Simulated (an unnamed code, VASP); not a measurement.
## Cross-check of HC9 (zigzag C ribbon N=9 H edges) between VASP and the unnamed code

Aim: how closely do two programs agree when they are given the same cell, functional and k mesh? The structure shown is the end of the unnamed-code relaxation below.

Main program and level: unnamed code; plane waves, with VASP 6.6.1 beside it; PBE.

## (1) Set-up

The cell holds 20 atoms: 2 H and 18 C. Its edges and angles: a = 26.890 Å, b = 7.000 Å, c = 2.465 Å, α = 90.0°, β = 90.0°, γ = 90.0°. Vacuum lies along a and b. The structure's axis is c.

## (2) the unnamed code: relaxation, PBE

The unnamed code runs on its default PAW (the set named soft_2) files.

This run makes the geometry at which the two programs are then compared.

input.yaml reads:

```yaml
crystal:
  lattice:
    - [26.89, 0.0, 0.0]
    - [0.0, 7.0, 0.0]
    - [0.0, 0.0, 2.4595121467]
  atoms:
    - { symbol: H, position: [0.130159911, 0.5, 0.0] }
    - { symbol: C, position: [0.169951655, 0.5, 0.0], spin: 0.5 }
    - { symbol: C, position: [0.275567125, 0.5, 0.0] }
    - { symbol: C, position: [0.328374861, 0.5, 0.0] }
    - { symbol: C, position: [0.433990331, 0.5, 0.0] }
    - { symbol: C, position: [0.486798066, 0.5, 0.0] }
    - { symbol: C, position: [0.592413537, 0.5, 0.0] }
    - { symbol: C, position: [0.645221272, 0.5, 0.0] }
    - { symbol: C, position: [0.750836742, 0.5, 0.0] }
    - { symbol: C, position: [0.803644478, 0.5, 0.0] }
    - { symbol: C, position: [0.196355522, 0.5, 0.5] }
    - { symbol: C, position: [0.249163258, 0.5, 0.5] }
    - { symbol: C, position: [0.354778728, 0.5, 0.5] }
    - { symbol: C, position: [0.407586463, 0.5, 0.5] }
    - { symbol: C, position: [0.513201934, 0.5, 0.5] }
    - { symbol: C, position: [0.566009669, 0.5, 0.5] }
    - { symbol: C, position: [0.671625139, 0.5, 0.5] }
    - { symbol: C, position: [0.724432875, 0.5, 0.5] }
    - { symbol: C, position: [0.830048345, 0.5, 0.5], spin: -0.5 }
    - { symbol: H, position: [0.869840089, 0.5, 0.5] }
magnetization:
  spin_polarized: true
kpoints:
  mp_grid: { grid: [1, 1, 33] }
scf:
  occupations: { method: fermi_dirac, width: 0.05 }
hamiltonian:
  xc: pbe
relax:
  cell: { fix: [a, b, alpha, beta, gamma] }
  max_steps: 60
```

Started as:

```console
$ dft run input.yaml --threads 16 --pin off --max-ram 61440MiB --backend cuda --events-out ev --progress --plain --runs-dir out --max-vram 78GiB
```

Numbers of over 12 decimals in the logs are rounded to 6 here.

The program printed:

```text
Engine: dft, aarch64-unknown-linux-gnu
Pseudopotentials: kind: paw
Pseudopotential: H, paw, valence charge 1, recommended cutoff 420 eV (normal), H.paw
Pseudopotential: C, paw, valence charge 4, recommended cutoff 420 eV (normal), C.paw
Functional definition: PBE
  parameter kappa = 0.804
  parameter beta = 0.066725
  exchange = pbe_x(kappa = kappa, mu = beta*pi^2/3)
  correlation = pbe_c(beta = beta)
concurrent solve slots: 12 of 16 are kept, ahead of what memory takes: no pass of the eigensolver takes more rounds on 12
device memory: the entry about to start is reckoned to put 11.4 GiB on a device that reports 165.9 GiB free (of which the cap on the GPU budget leaves the run 78.0 GiB)
GPU FFT provider: cuFFT
GPU libraries: cuBLAS 13.8.1, cuFFT 12.4.0, cuSOLVER 12.3.2
GPU matrix products: emulated (plane waves: as basis.precision tells), large ones in fixed point in workspaces of 1.00 GiB
Crystal: 20 atoms, lattice volume = 462.954 Å³
Basis set: ecut = 420 eV, 8983 PW (Γ), exchange–correlation on 360×96×36 points (8 copies of the dense FFT grid, shifted against one another)
Bands: 58, of which v1, the nominal top of the filled ones, is band 37 counted from 1 (36 counted from 0)
Symmetry: 4 space group operations
Space group: Pmm2 (ITA 25), of the structure as read, at distance tolerance 7.7e-5 Å
Magnetic group: BNS 51.293 (UNI 391), of the structure as read, at distance tolerance 7.7e-5 Å
k-points: 17 of 33
Non-local potential: H, projectors of the file, l = 0: 2, l = 1: 1
Non-local potential: C, projectors of the file, l = 0: 2, l = 1: 2, l = 2: 1
PAW form: soft (Blöchl's): semilocal exchange-correlation on the pseudo side does not see the compensation charge
PAW one-centre angular grid: H, 110 points (default); XC on 64 Gauss nodes
PAW one-centre angular grid: C, 110 points (default); XC on 64 Gauss nodes
Initial density: superposition of atomic densities (neutral atoms: chi_scale 0, normalization atom)
Starting moments: Σ|m| = 1 μB on 2 of 20 sites
Starting magnetic order: antiferromagnet; an inversion exchanges its spin sublattices: spin-degenerate at every k-point
Initial wavefunctions: pseudopotential atomic-orbital guess
GPU buffer pool allocated for 155520 grid points (all kernels)
GPU transforms: local potential and band sums: pruned to the plane-wave sphere, on 180×45×18
Functional: x = pbe(κ = 0.804, μ = 0.219515), c = pbe(β = 0.066725)
SCF iter   1: F=—  HF=-4559.640383 eV  |F-HF|=—  |Δ(HF+E_count)|=         —  Δρ=4.04e-2 (↑4.04e-2 ↓4.04e-2)  dr2=2.86e1  dr2_m=6.79e-2  M=0.000 μB ∫|m|=0.715 μB  β_m=0.30  ethr=3.10e-3  ⟨swp⟩=8.8  Hψ=10862  notcnv=0  defer=187
preconditioner: auto → Resta (q_TF=auto, 2.010 Å⁻¹)  ε∞=1.8  [insulator: Δε(μ)=0.324 eV  Ē_g=16.289 eV  σ=0.050 eV  W_gap=0.92  n_scr=60 (ndim 8)  ℏωp=14.8 eV  f_vac=0.526  D(μ)=0.40/eV (n_scr^D=2)  ε∞_Penn≈1.8  vacuum switching on, ρ_ref=1.9e-2 e/Å³]
spin=Collinear: Resta preconditioning applied to the charge; magnetization (m = ρ↑ − ρ↓) channel mixes plain (no charge-response kernel on spin).
SCF iter   2: F=—  HF=-4552.704162 eV  |F-HF|=—  |Δ(HF+E_count)|=    6.94e0  Δρ=2.63e-2 (↑2.63e-2 ↓2.63e-2)  dr2=1.17e1  dr2_m=3.62e-2  M=0.000 μB ∫|m|=0.741 μB  β_m=0.30  ethr=3.10e-3  ⟨swp⟩=2.6  Hψ=3862  notcnv=0  defer=468
SCF iter   3: F=—  HF=-4548.184496 eV  |F-HF|=—  |Δ(HF+E_count)|=    4.52e0  Δρ=5.50e-3 (↑5.50e-3 ↓5.49e-3)  dr2=2.61e-1  dr2_m=2.02e-2  M=0.000 μB ∫|m|=0.749 μB  β_m=0.30  ethr=3.10e-3  ⟨swp⟩=4.7  Hψ=4091  notcnv=0  defer=460
SCF iter   4: F=—  HF=-4548.164700 eV  |F-HF|=—  |Δ(HF+E_count)|=   1.98e-2  Δρ=2.43e-3 (↑2.43e-3 ↓2.42e-3)  dr2=4.40e-2  dr2_m=1.10e-2  M=0.000 μB ∫|m|=0.779 μB  β_m=1.00  ethr=3.53e-4  ⟨swp⟩=4.1  Hψ=3480  notcnv=0  defer=446
SCF iter   5: F=—  HF=-4548.178966 eV  |F-HF|=—  |Δ(HF+E_count)|=   1.43e-2  Δρ=1.01e-3 (↑1.01e-3 ↓1.01e-3)  dr2=1.10e-2  dr2_m=6.40e-4  M=0.000 μB ∫|m|=0.850 μB  β_m=0.30  ethr=5.94e-5  ⟨swp⟩=3.6  Hψ=2925  notcnv=0  defer=446
SCF iter   6: F=—  HF=-4548.181136 eV  |F-HF|=—  |Δ(HF+E_count)|=   2.17e-3  Δρ=6.53e-4 (↑6.53e-4 ↓6.49e-4)  dr2=3.58e-3  dr2_m=4.80e-4  M=-0.000 μB ∫|m|=0.867 μB  β_m=1.00  ethr=1.49e-5  ⟨swp⟩=1.2  Hψ=1794  notcnv=0  defer=446
SCF iter   7: F=—  HF=-4548.183036 eV  |F-HF|=—  |Δ(HF+E_count)|=   1.90e-3  Δρ=2.27e-4 (↑2.17e-4 ↓2.27e-4)  dr2=2.82e-4  dr2_m=1.18e-4  M=0.000 μB ∫|m|=0.907 μB  β_m=1.00  ethr=4.84e-6  ⟨swp⟩=2.8  Hψ=3077  notcnv=0  defer=446
SCF iter   8: F=—  HF=-4548.183470 eV  |F-HF|=—  |Δ(HF+E_count)|=   4.34e-4  Δρ=1.21e-4 (↑1.21e-4 ↓1.05e-4)  dr2=1.12e-4  dr2_m=3.56e-5  M=-0.000 μB ∫|m|=0.931 μB  β_m=1.00  ethr=3.81e-7  ⟨swp⟩=2.1  Hψ=2824  notcnv=0  defer=446
SCF iter   9: F=—  HF=-4548.183657 eV  |F-HF|=—  |Δ(HF+E_count)|=   1.87e-4  Δρ=7.39e-5 (↑6.89e-5 ↓7.39e-5)  dr2=3.52e-5  dr2_m=1.11e-5  M=0.000 μB ∫|m|=0.945 μB  β_m=1.00  ethr=1.52e-7  ⟨swp⟩=2.5  Hψ=2799  notcnv=0  defer=446
[...]
iter 7 met the thresholds in force, and the SCF goes on: an eigenvalue changes by 0.06 meV, over its tolerance of 0.05 meV (output.eigenvalues, Limitations)
SCF iter   7: F=-4548.246655 eV  HF=-4548.246655 eV  |F-HF|=3.03e-9  |Δ(HF+E_count)|=   2.66e-9  Δρ=2.56e-8 (↑2.52e-8 ↓2.56e-8)  dr2=6.69e-11  dr2_m=5.14e-13  M=0.000 μB ∫|m|=0.941 μB  β_m=0.44  ethr=1.00e-12  ⟨swp⟩=5.4  Hψ=6634  notcnv=0
SCF iter   8: F=-4548.246655 eV  HF=-4548.246655 eV  |F-HF|=3.09e-9  |Δ(HF+E_count)|=  1.00e-11  Δρ=1.68e-8 (↑1.68e-8 ↓1.57e-8)  dr2=3.34e-12  dr2_m=3.78e-13  M=0.000 μB ∫|m|=0.941 μB  ethr=1.00e-12  ⟨swp⟩=2.1  Hψ=4414  notcnv=0
SCF 6 converged in 8 iterations: F = -4548.246655 eV  dr2 = 3.34e-12
relax step   6: F+E_penalty+E_count = -4548.24665474 eV  Δ(F+E_penalty+E_count) = -1.015e-3 eV  max|allowed force component| = 1.043e-3 eV/Å  Δτ_max = 0.0000 Å  P = +0.042 GPa  Ω = 463.903 Å³  fix = [a, b, alpha, beta, gamma]  reactions: a +0.001, b +0.130 GPa  stress off target by 5.79e-3 GPa on what of the cell is left free  SCF on the basis re-selected at this cell (its energy is not comparable with the rows above)  (8 SCF iters)
basis re-selected at this cell: Δ(F+E_penalty+E_count) = -1.015e-3 eV, ΔP = +0.003 GPa vs the last step (what re-selecting the basis moved, of the pressure what is left beyond the Pulay correction that the steps carried, after the strain that the cell walked since its last selection, with what the two solves' SCF thresholds leave and, on support functions, any second-order correction that the steps lacked; it is no m [...]
SCF converged after 8 iterations
an eigenvalue changed by more than its tolerance at an iteration that met the thresholds in force, so the SCF went on 1 time: the last check found none over its tolerance
Magnetization: 0.0000 μB (37.0000 up, 37.0000 down)
Absolute magnetization: 0.9407 μB (∫|ρ↑−ρ↓|, with the PAW one-centre terms)
Spin contamination: 0.2795 ħ² per cell (⟨S²⟩ above its minimum at these occupations)
Per-site moments (μB) at R_I (Å): [(-0.00214865, 0.450506), (0.055630, 0.450506), (-0.011728, 0.586056), (0.012301, 0.586675), (-0.00499179, 0.586835), (0.00496541, 0.586871), (-0.00672629, 0.586835), (0.00675951, 0.586675), (-0.030798, 0.586056), (0.023119, 0.580898), (-0.023119, 0.580898), (0.030798, 0.586056), (-0.00675951, 0.586675), (0.00672629, 0.586835), (-0.00496542, 0.586871), (0.00499179, 0.586835), (-0.012301, 0.586675), (0.011728, 0.586056), (-0.055630, 0.450506), (0.00214865, 0.450506)]
Free energy (F): -4548.246655 eV
Harris-Foulkes:  -4548.246655 eV  (|F-HF|=3.09e-9)
Internal energy: -4548.244322 eV  (E = F + TS)
E sigma→0 (E₀):  -4548.245488 eV
Entropy (-TS):   -0.002333 eV (-0.117 meV/atom)
Fermi energy:    -0.179900 eV
--- Per-component energies (eV) ---
  E_band       = -677.096949
  E_kinetic    = 1660.505374
  E_local      = -17206.533679  (includes V_loc(G=0)·N_el)
  E_nonlocal   = 494.770241
  E_hartree    = 7794.323001
  E_xc         = -880.558832
  E_vxc        = -1090.787991  (∫ρ·V_xc dr)
  E_paw        = -1789.183409  (= ΣΔE_a)
  E_vpaw       = -123.694245  (= ΣTr[D̂ρ^β])
  E_aug_tail   = -0.002609  (compensation charges beyond the density's cutoff)
  E_ewald      = 5378.435591
  E_smearing   = -0.002333  (= −TS)
  E_closure    = -0.000000  (closes the sum)
  Σ components = -4548.246655   (vs F -4548.246655, Δ=0.00e0)
--- Forces (eV/Å), atoms counted from 1 ---
  atom   1  H      0.00068084     0.00000000    -0.00000000
  atom   2  C     -0.00104283     0.00000000     0.00000000
  atom   3  C     -0.00091694     0.00000000     0.00000000
  atom   4  C      0.00079070     0.00000000    -0.00000000
  atom   5  C     -0.00062403     0.00000000     0.00000000
  atom   6  C      0.00059444     0.00000000    -0.00000000
  atom   7  C     -0.00067688     0.00000000     0.00000000
  atom   8  C      0.00081052     0.00000000    -0.00000000
  atom   9  C     -0.00047092     0.00000000     0.00000000
  atom  10  C     -0.00028062     0.00000000     0.00000000
  atom  11  C      0.00027327     0.00000000    -0.00000000
  atom  12  C      0.00047275     0.00000000    -0.00000000
  atom  13  C     -0.00081155     0.00000000     0.00000000
  atom  14  C      0.00068135     0.00000000    -0.00000000
  atom  15  C     -0.00059087     0.00000000     0.00000000
  atom  16  C      0.00062630     0.00000000    -0.00000000
  atom  17  C     -0.00078787     0.00000000     0.00000000
  atom  18  C      0.00091348     0.00000000    -0.00000000
  atom  19  C      0.00103915     0.00000000    -0.00000000
  atom  20  H     -0.00067984     0.00000000     0.00000000
  max |Σ_I F_I| component: 4.60e-7 eV/Å
--- Stress (GPa, compression-positive) ---
        0.000632       0.000000       0.000000
        0.000000       0.130100       0.000000
        0.000000       0.000000      -0.005793
  P = ⅓ Tr σ = 0.0416 GPa (0.416 kbar)
--- Band table (eV; the first three rows and the last of 34) ---
  k-point 0 ↑: bands = [... 33 lower, -3.4765, -3.3100, -3.3006, -2.7834, 1.9021, 2.6238, 2.7245, 2.8271, ... 17 higher]
  k-point 1 ↑: bands = [... 33 lower, -3.4576, -3.3736, -3.3279, -2.7639, 1.8977, 2.6442, 2.7208, 2.8488, ... 17 higher]
  k-point 2 ↑: bands = [... 33 lower, -3.5517, -3.4125, -3.4007, -2.7053, 1.8833, 2.7053, 2.7081, 2.9141, ... 17 higher]
  k-point 16 ↓: bands = [... 33 lower, -2.4732, -2.4390, -2.4086, -0.6611, 0.0782, 1.6345, 1.6880, 1.8631, ... 17 higher]
--- Relaxed structure (5 steps of the walk, 5 accepted, 1 SCFs on fresh bases) ---
  F+E_penalty+E_count = -4548.24665474 eV   max|allowed force component| = 1.043e-3 eV/Å   (the final SCF, on the basis selected at the relaxed cell)
  cell:  # Å, volume = 463.9032 Å³
    - [26.89, 0.0, 0.0]
    - [0.0, 7.0, 0.0]
    - [0.0, 0.0, 2.464555]
  atoms:
    - { symbol: H, position: [0.128739, 0.5, 0.0] }
    - { symbol: C, position: [0.169354, 0.5, 0.0] }
    - { symbol: C, position: [0.274627, 0.5, 0.0] }
    - { symbol: C, position: [0.327803, 0.5, 0.0] }
    - { symbol: C, position: [0.433727, 0.5, 0.0] }
    - { symbol: C, position: [0.486778, 0.5, 0.0] }
    - { symbol: C, position: [0.592710, 0.5, 0.0] }
    - { symbol: C, position: [0.645789, 0.5, 0.0] }
    - { symbol: C, position: [0.751669, 0.5, 0.0] }
    - { symbol: C, position: [0.805298, 0.5, 0.0] }
    - { symbol: C, position: [0.194703, 0.5, 0.500000] }
    - { symbol: C, position: [0.248331, 0.5, 0.500000] }
    - { symbol: C, position: [0.354211, 0.5, 0.500000] }
    - { symbol: C, position: [0.407290, 0.5, 0.500000] }
    - { symbol: C, position: [0.513222, 0.5, 0.500000] }
    - { symbol: C, position: [0.566273, 0.5, 0.500000] }
    - { symbol: C, position: [0.672197, 0.5, 0.500000] }
    - { symbol: C, position: [0.725373, 0.5, 0.500000] }
    - { symbol: C, position: [0.830646, 0.5, 0.500000] }
    - { symbol: H, position: [0.871261, 0.5, 0.500000] }
```

Elapsed: 8.7 s, on 1 × NVIDIA GB200 (shared by up to 2 runs) with 16 threads of Arm Neoverse V2, shared host; peak memory 1.2 GiB.

(Part 1 of 2 ends here.)

[Lines on the potential files, build, host, timing and source positions are cut from VASP's logs without a mark.]

[Logs are printed without paths, hosts, clocks, repeated set-up lines and the standing remarks that a program may print on its own settings, such as how far it seeks lower states.]

[Hosts, paths, dates, database ids (printed as entryN), source tags and the programs' standing remarks are cut or masked in the printed files.]

[VASP runs that did not converge can be left out without a line of their own.]
